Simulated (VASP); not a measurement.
Given:

```
CELL_PARAMETERS angstrom
      0.00000     2.21018     2.14266
      2.19279     0.00000     2.14266
      2.19279     2.21018     0.00000
ATOMIC_POSITIONS crystal
  Al 0.00000 0.00000 0.00000
  N  0.24204 0.25796 0.25796
```

All values below come from PBE GGA, VASP's PBE PAW potentials (set 64) (plane waves; VASP). Numerical set-up: 520 eV cut-off, 9×9×9 Γ-centred mesh, Gaussian smearing of 0.050 eV, potentials Al N.

Task: Give the stress tensor in GPa (positive for a compressed cell).

Result: 
```
 4.72   0.00   0.00
 0.00   3.74  -2.54
 0.00  -2.54   7.58
```
The pressure is its mean diagonal, 5.35 GPa.

The compound is AlN in the zinc blende structure, a metastable form; wurtzite is the usual one. The cell was not relaxed at this level, atoms are displaced from their ideal sites.
